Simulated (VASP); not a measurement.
```xyz
2
Lattice="3.9995 0.0000 0.0000 0.0000 3.9995 0.0000 0.0000 0.0000 3.9995" Properties=species:S:1:pos:R:3 pbc="T T T"
Rb     0.0000     0.0000     0.0000
Cl     1.9998     1.9998     1.9998
```

These are PBE GGA, VASP's PBE PAW potentials (set 64) (plane waves; VASP 6.6.1) values and carry that method's errors. Settings: 400 eV cut-off, Gaussian smearing of 0.050 eV, potentials Rb_sv Cl.

Question: Give the energies of bands 6 to 11 at the high-symmetry points, in eV from the valence-band maximum.

Answer: 
```tsv
band	Γ	X	M	R
6	-0.10	-1.41	-0.80	-1.11
7	-0.10	-0.18	-0.80	-1.11
8	-0.10	-0.18	0.00	-1.11
9	4.76	7.53	6.16	9.47
10	6.27	7.86	6.87	9.47
11	6.27	8.07	8.81	9.48
```

The gap is indirect, 4.76 eV, from the valence maximum at M to the conduction minimum at Γ.

The structure was generated: RbCl was put into the CsCl type type (Pm-3m), which need not be its known phase. It was relaxed first, which changed the volume by -13 %.
